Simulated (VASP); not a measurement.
Output of a VASP run:

File OSZICAR:
```
       N       E                     dE             d eps       ncg     rms          rms(c)
DAV:   1    -0.113976567901E+02   -0.11398E+02   -0.29777E-01   526   0.568E+00    0.726E-01
DAV:   2    -0.113930150216E+02    0.46418E-02   -0.12898E-02   570   0.103E+00    0.463E-01
DAV:   3    -0.113905409219E+02    0.24741E-02   -0.98044E-03   562   0.636E-01    0.430E-01
DAV:   4    -0.113909068572E+02   -0.36594E-03   -0.18483E-03   578   0.272E-01    0.353E-01
DAV:   5    -0.113909684215E+02   -0.61564E-04   -0.46338E-05   554   0.545E-02    0.228E-01
DAV:   6    -0.113909691888E+02   -0.76735E-06   -0.17736E-05   436   0.305E-02    0.127E-01
DAV:   7    -0.113909735784E+02   -0.43895E-05   -0.91146E-06   530   0.224E-02    0.703E-02
DAV:   8    -0.113909756668E+02   -0.20884E-05   -0.76786E-07   351   0.836E-03    0.403E-02
DAV:   9    -0.113909764636E+02   -0.79681E-06   -0.18861E-07   239   0.630E-03
   1 F= -.11390976E+02 E0= -.11390976E+02  d E =-.126064E-11
       N       E                     dE             ncg
```

OUTCAR:
```
------------------------ aborting loop because EDIFF is reached ----------------------------------------
  FORCE on cell =-STRESS in cart. coord.  units (eV):
  Direction    XX          YY          ZZ          XY          YZ          ZX
  --------------------------------------------------------------------------------------
  Total        0.4962584      0.4962584      0.4962584      0.0000000     -0.0000000      0.0000000
  in kB       15.6757898     15.6757898     15.6757898      0.0000000     -0.0000000      0.0000000
  external PRESSURE =      15.6757898 kB  Pullay stress =       0.0000000 kB
  volume of cell :       50.72
      direct lattice vectors                 reciprocal lattice vectors
     0.000000000  2.938008175  2.938008175    -0.170183325  0.170183325  0.170183325
     2.938008175  0.000000000  2.938008175     0.170183325 -0.170183325  0.170183325
     2.938008175  2.938008175  0.000000000     0.170183325  0.170183325 -0.170183325
  FREE ENERGIE OF THE ION-ELECTRON SYSTEM (eV)
  ---------------------------------------------------
  free  energy   TOTEN  =       -11.3909764636 eV

  energy  without entropy=      -11.3909764636  energy(sigma->0) =      -11.39097646

  exchange ACFDT corr.  =         0.00000000  see jH, gK, PRB 81, 115126
```
(Selected blocks of OUTCAR.)

File POSCAR:
```
EuS
1
    0.0000000000     2.9380081755     2.9380081755
    2.9380081755     0.0000000000     2.9380081755
    2.9380081755     2.9380081755     0.0000000000
Eu S
1 1
Direct
  0.0000000000   0.0000000000   0.0000000000
  0.5000000000   0.5000000000   0.5000000000
```

Task: Write an INCAR and KPOINTS that could have produced this output.

Result: One answer among several that fit: the input of the run itself, B3LYP hybrid, plane waves, VASP's PBE PAW potentials (set 64).

### INCAR
```
# general
SYSTEM   = EuS
PREC     = Accurate
ENCUT    = 520   # plane-wave cut-off (eV)
LREAL    = .FALSE.
LASPH    = .TRUE.
ISYM     = 3

# electronic loop
EDIFF    = 1E-6   # SCF stop (eV)
NELM     = 60   # most electronic steps
ALGO     = Normal   # blocked Davidson
LMAXMIX  = 6   # l cut-off of mixed one-centre charges

# smearing
ISMEAR   = 0
SIGMA    = 0.05   # width (eV)

# functional
GGA      = B3
AGGAC    = 0.81
AGGAX    = 0.72
ALDAC    = 0.19
LHFCALC  = .TRUE.
AEXX     = 0.2
HFRCUT   = -1
PRECFOCK = Fast

# ions
ISIF     = 2

# output
LWAVE    = .FALSE.
LCHARG   = .FALSE.
```

**KPOINTS_OPT**
```
named points and PBE's band edges
8
Reciprocal
  0.000000   0.000000   0.000000 1 ! GAMMA
  0.500000   0.000000   0.500000 1 ! X
  0.500000   0.500000   0.500000 1 ! L
  0.500000   0.250000   0.750000 1 ! W
  0.375000   0.375000   0.750000 1 ! K
  0.625000   0.250000   0.625000 1 ! U
  0.035710   0.035710   0.035710 1 ! near an edge
  0.500000   0.017860   0.517860 1 ! near an edge
```

KPOINTS:
```
Regular mesh
0
Gamma
6 6 6
0 0 0
```

POTCAR, in this order: Eu_2 S (PBE.64 set). Program: vasp_std. Read from the step before: WAVECAR.

The 4f electrons are frozen in the core of the lanthanide potential, so 4f levels, which can set the real gap, and their magnetism are missing.

The compound is EuS in the rock salt structure. It was relaxed first.
